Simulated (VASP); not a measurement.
VASP runs on LiNbO3 (space group R3c) share one base input (PBE GGA, plane waves, VASP's PBE PAW potentials (set 64)) and change the settings named in each case.

**INCAR**
```
# general
SYSTEM  = LiNbO3
PREC    = Accurate
ENCUT   = 400
LREAL   = .False.   # projection in real space or not
LASPH   = .True.   # aspherical one-centre terms

# electronic loop
EDIFF   = 1E-6
NELM    = 100   # most electronic steps
ALGO    = Normal   # blocked Davidson
LMAXMIX = 4   # l cut-off of mixed one-centre charges

# smearing
ISMEAR  = 1
SIGMA   = 0.05   # width (eV)

# functional
GGA     = PE   # PBE

# ions
ISIF    = 2   # forces and stress, cell fixed

# output
LWAVE   = .False.
LCHARG  = .False.
```

### POSCAR
```
LiNbO3
1.0
  2.6307780000   1.5188800000   4.6317750000
 -2.6307780000   1.5188800000   4.6317750000
  0.0000000000  -3.0377610000   4.6317750000
Li Nb O
2 2 6
direct
  0.2875000000   0.2875000000   0.2875000000
  0.7875000000   0.7875000000   0.7875000000
  0.0128000000   0.0128000000   0.0128000000
  0.5128000000   0.5128000000   0.5128000000
  0.7464300000   0.1409300000   0.3626300000
  0.3626300000   0.7464300000   0.1409300000
  0.1409300000   0.3626300000   0.7464300000
  0.8626300000   0.6409300000   0.2464300000
  0.2464300000   0.8626300000   0.6409300000
  0.6409300000   0.2464300000   0.8626300000
```

File KPOINTS:
```
Regular mesh
0
Gamma
5 5 5
0.5 0.5 0.5
```

POTCAR, in this order: Li_sv Nb_sv O (PBE.64 set). Program: vasp_std.

```json
[
 {"change": "base run", "E(σ→0) (eV/atom)": "-8.0125", "pressure (GPa)": "-6.75", "largest force (eV/Å)": "0.457", "−TS (eV)": "0.0014"},
 {"change": "ENCUT = 240", "E(σ→0) (eV/atom)": "-8.6838", "pressure (GPa)": "-105.11", "largest force (eV/Å)": "0.219", "−TS (eV)": "0.0012"},
 {"change": "GGA removed, POTCAR Li_sv Nb_sv O (LDA.64 set)", "E(σ→0) (eV/atom)": "-8.7469", "pressure (GPa)": "-15.79", "largest force (eV/Å)": "0.376", "−TS (eV)": "0.0013"},
 {"change": "GGA = PS", "E(σ→0) (eV/atom)": "-8.3464", "pressure (GPa)": "-11.75", "largest force (eV/Å)": "0.432", "−TS (eV)": "0.0013"},
 {"change": "GGA = RP", "E(σ→0) (eV/atom)": "-7.6557", "pressure (GPa)": "-2.81", "largest force (eV/Å)": "0.515", "−TS (eV)": "0.0014"},
 {"change": "GGA = RE", "E(σ→0) (eV/atom)": "-7.6970", "pressure (GPa)": "-3.65", "largest force (eV/Å)": "0.502", "−TS (eV)": "0.0014"},
 {"change": "GGA removed, LMIXTAU = .TRUE., METAGGA = R2SCAN", "E(σ→0) (eV/atom)": "-11.8677", "pressure (GPa)": "-10.32", "largest force (eV/Å)": "0.551", "−TS (eV)": "0.0014"},
 {"change": "GGA = 91", "E(σ→0) (eV/atom)": "-8.0552", "pressure (GPa)": "-6.94", "largest force (eV/Å)": "0.409", "−TS (eV)": "0.0014"}
]
```
 Energies of different potentials or functionals have different zeros. At ENCUT = 240 the basis is far too small, and the huge negative pressure is mostly Pulay stress. LiNbO3 is an insulator, so the small −TS is an artefact of Methfessel–Paxton smearing (ISMEAR = 1), not a sign of a metal.

Left out are runs that ran out of time, are held back, or changed the cell or the kind of run, fixed moments of cells without a moment, rows past the twelfth, gaps on odd meshes, pressures of charged cells and columns that move by less than the noise.

The structure was generated: LiNbO3 was put into an ordered model structure, which need not be its known phase. The cell was not relaxed at this level, forces remain on its atoms, its lattice was scaled by up to 2.5 %.
